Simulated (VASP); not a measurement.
Input of a VASP 6.6.1 run:

File POSCAR:

```
CuAgS2
1.0
    4.0242652000      0.0000000000      0.0000000000
   -2.0121326000      3.4851159000      0.0000000000
    0.0000000000      0.0000000000      6.6190350100
Cu Ag S
1 1 2
Cartesian
   -0.0000000201      2.3234106116      3.2910736301
    2.0121326201      1.1617052884      6.6142794319
   -0.0000000201      2.3234106116      0.7793249835
    2.0121326201      1.1617052884      4.1949059055
```

Contents of INCAR.step1:

```
PREC = Accurate
ENCUT = 520
EDIFF = 1E-6
ISMEAR = -1
SIGMA = 0.05
LREAL = False
LASPH = True
NELM = 100
ALGO = Fast
ISIF = 2
LWAVE = False
LCHARG = True
LMAXMIX = 4
GGA = BF
LUSE_VDW = True
ZAB_VDW = -1.8867
NBANDS = 25
```

Contents of KPOINTS.step1:

```
regular mesh
0
Gamma
  8 8 4
```

Contents of INCAR.step2:

```
PREC = Accurate
ENCUT = 520
EDIFF = 1E-6
ISMEAR = 0
SIGMA = 0.05
LREAL = False
LASPH = True
NELM = 100
ALGO = Fast
ISIF = 2
LWAVE = False
LCHARG = False
LMAXMIX = 4
GGA = BF
LUSE_VDW = True
ZAB_VDW = -1.8867
NBANDS = 25
ICHARG = 11
```

The input KPOINTS.step2:

```
path GMKGALHA,LM,KH
20
line-mode
reciprocal
 0.0000000000  0.0000000000  0.0000000000  G
 0.5000000000  0.0000000000  0.0000000000  M

 0.5000000000  0.0000000000  0.0000000000  M
 0.3333333333  0.3333333333  0.0000000000  K

 0.3333333333  0.3333333333  0.0000000000  K
 0.0000000000  0.0000000000  0.0000000000  G

 0.0000000000  0.0000000000  0.0000000000  G
 0.0000000000  0.0000000000  0.5000000000  A

 0.0000000000  0.0000000000  0.5000000000  A
 0.5000000000  0.0000000000  0.5000000000  L

 0.5000000000  0.0000000000  0.5000000000  L
 0.3333333333  0.3333333333  0.5000000000  H

 0.3333333333  0.3333333333  0.5000000000  H
 0.0000000000  0.0000000000  0.5000000000  A

 0.5000000000  0.0000000000  0.5000000000  L
 0.5000000000  0.0000000000  0.0000000000  M

 0.3333333333  0.3333333333  0.0000000000  K
 0.3333333333  0.3333333333  0.5000000000  H
```

Potentials or basis: VASP PAW PBE potentials, release 64 (Cu, Ag, S).

Launch:

```sh
$ cat potpaw_PBE.64/Cu/POTCAR potpaw_PBE.64/Ag/POTCAR potpaw_PBE.64/S/POTCAR > POTCAR
$ cp INCAR.step1 INCAR
$ cp KPOINTS.step1 KPOINTS
$ mpirun -np 1 vasp_std > vasp.out
$ cp INCAR.step2 INCAR
$ cp KPOINTS.step2 KPOINTS
$ mpirun -np 1 vasp_std > vasp.out
```

**Question.** What does it give for the band gap along the path?

**Answer.** None (metal or under the smearing width).

Levels at the corners of the path, in eV from the Fermi level:
| point | band 16 | band 17 | band 18 | band 19 | band 20 | band 21 |
| --- | --- | --- | --- | --- | --- | --- |
| Γ | 0.83 | 0.92 | 0.92 | 2.42 | 4.15 | 7.53 |
| M | -1.13 | -0.31 | 0.10 | 4.56 | 5.35 | 5.98 |
| M | -1.13 | -0.31 | 0.10 | 4.56 | 5.35 | 5.98 |
| K | -0.89 | -0.75 | -0.61 | 5.54 | 5.61 | 6.73 |
| K | -0.89 | -0.75 | -0.61 | 5.54 | 5.61 | 6.73 |
| Γ | 0.83 | 0.92 | 0.92 | 2.42 | 4.15 | 7.53 |
| Γ | 0.83 | 0.92 | 0.92 | 2.42 | 4.15 | 7.53 |
| A | 0.35 | 0.63 | 0.63 | 3.85 | 4.20 | 6.74 |
| A | 0.35 | 0.63 | 0.63 | 3.85 | 4.20 | 6.74 |
| L | -0.57 | -0.39 | -0.39 | 4.39 | 4.76 | 6.35 |
| L | -0.57 | -0.39 | -0.39 | 4.39 | 4.76 | 6.35 |
| H | -1.08 | -0.46 | -0.27 | 5.10 | 6.00 | 6.67 |
| H | -1.08 | -0.46 | -0.27 | 5.10 | 6.00 | 6.67 |
| A | 0.35 | 0.63 | 0.63 | 3.85 | 4.20 | 6.74 |
| L | -0.57 | -0.39 | -0.39 | 4.39 | 4.76 | 6.35 |
| M | -1.13 | -0.31 | 0.10 | 4.56 | 5.35 | 5.98 |
| K | -0.89 | -0.75 | -0.61 | 5.54 | 5.61 | 6.73 |
| H | -1.08 | -0.46 | -0.27 | 5.10 | 6.00 | 6.67 |

Caveat: the log is that of the step along the path at fixed density, whose energy, stress, charges and moments have no meaning; the run has no spin polarisation.

Time and hardware: the BEEF-vdW band structure behind this (4 atoms in its input) needed 4.5 min on one MPI rank of AMD EPYC 9R45 (Zen 5). The host was shared with other jobs.
